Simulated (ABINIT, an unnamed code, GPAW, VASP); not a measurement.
**Cu (Fm-3m, 1 atom in the cell) computed with different codes at matched settings**

Self-consistent single point, at a second geometry (lattice scaled by 0.98). First geometry:

```
Cu
1.0
    0.00000     1.80500     1.80500
    1.80500     0.00000     1.80500
    1.80500     1.80500     0.00000
Cu
1
Direct
  0.00000   0.00000   0.00000
```

Shared settings, as the unnamed code writes them: kpoints.mp_grid.grid = 21 21 21; scf.occupations.method = gaussian; scf.occupations.width = 0.2 eV. Potentials and cutoffs stand in the table.

| code | model | ΔF from the first geometry (meV/atom) | pressure (GPa) | cutoff |
|---|---|---|---|---|
| GPAW | PBE, GPAW PAW datasets PBE (gpaw-data 1.0.1) | 40.2 | 14.12 | 800 eV |
| unnamed code | PBE, default PAW files | 32.1 | 12.97 | default |
| ABINIT | PBE, PAW (JTH v2.0 PBE PAW) | 31.7 | 12.45 | 816 eV |
| VASP | PBE, VASP's PBE PAW potentials (set 64) | 35.6 | 10.49 | 300 eV |

For GPAW (by 0.9 GPa), ABINIT (by 0.4 GPa) and VASP (by 3.1 GPa) the energy change implies a higher mean pressure, against the two pressures, than for the other programs. At VASP's 300 eV this is a sign of finite-basis (Pulay) stress; at the much higher cutoffs of GPAW and ABINIT the cause isn't settled by these runs.

On the unnamed code's run: spin polarisation is off.

The spread over the programs that give each value: ΔF from the first geometry within 8.5 meV/atom; pressure within 3.63 GPa.

The unnamed code's pressure is given at a fixed set of plane waves, as the other plane-wave codes print theirs; with its correction for the finite basis it is 13.12 GPa. In the pressure, GPAW (by 1.41) and VASP (by 2.23) lie more than 1 GPa from the median of the plane-wave programs.

VASP's run is marked for a possible Pulay error in its stress at this cutoff; no cutoff test was made.

The starting cell has typed, rounded lattice constants, without a prior relaxation at this level. For this run, on top of that: lattice scaled by 0.98.

Left out of this page: Quantum ESPRESSO, Elk and SIESTA (not drawn, or without a comparable value); FLEUR (with a known weakness of the program).

Keys are those of the unnamed code.
